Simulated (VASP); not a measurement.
Data:

```
CELL_PARAMETERS angstrom
      0.00000     2.27315     2.26178
      2.26178     0.00000     2.26178
      2.26178     2.27315     0.00000
ATOMIC_POSITIONS crystal
  B  0.00000 0.00000 0.00000
  P  0.25000 0.25000 0.25000
```

Computed with PBE GGA, VASP's PBE PAW potentials (set 64) (plane waves; VASP). Settings: 600 eV cut-off, 10×10×10 Γ-centred mesh, Gaussian smearing of 0.050 eV, potentials B P.

Q: Give the stress tensor in GPa (positive for a compressed cell).

A: 
```
2.11  0.00  0.00
0.00  0.75  0.00
0.00  0.00  2.11
```
The pressure is its mean diagonal, 1.66 GPa.

The compound is BP in the zinc blende structure. This cell was strained or had an atom moved on purpose.
